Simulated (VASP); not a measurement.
Computed with PBE GGA, VASP's PBE PAW potentials (set 64) (plane waves; VASP).

A VASP calculation is set up with these files.

KPOINTS:
```
Automatic mesh
0
Gamma
6 6 4
0 0 0
```

### INCAR
```
SYSTEM=CdI2
PREC=Accurate; ENCUT=480; LREAL=.False.
LASPH=.True.
EDIFF=1E-7; NELM=100; ALGO=Normal
LMAXMIX=4
ISMEAR=0; SIGMA=0.05
GGA=PE
IBRION=2; NSW=40; ISIF=3
EDIFFG=-0.01; PSTRESS=150
LWAVE=.False.; LCHARG=.False.
```

POSCAR:
```
CdI2
1.0
  2.1651461869  -3.7501435076   0.0000000000
  2.1651461869   3.7501435076   0.0000000000
  0.0000000000   0.0000000000   7.4081580072
Cd I
1 2
Cart
  2.1651461869  -3.7501435076   0.0000000000
  2.1651461869   1.2500503360   1.7179444937
  2.1651461869  -1.2500503360   5.6902135135
```

POTCAR, in this order: Cd I (PBE.64 set). Program: vasp_std.

What will the output report for the number of irreducible k-points (NKPTS), number of bands (NBANDS), largest plane-wave count, number of space-group operations, FFT grid (NGX, NGY, NGZ)?

```yaml
number of irreducible k-points (NKPTS): 24
number of bands (NBANDS): 17
largest_plane_wave_count: 2906
number_of_space_group_operations: 12
FFT grid (NGX, NGY, NGZ): 32 × 32 × 54
```

The compound is CdI2 in the 1T layered structure. This run relaxes it under an external pressure of 15 GPa. Symmetry was kept, so distortions that lower it aren't found.
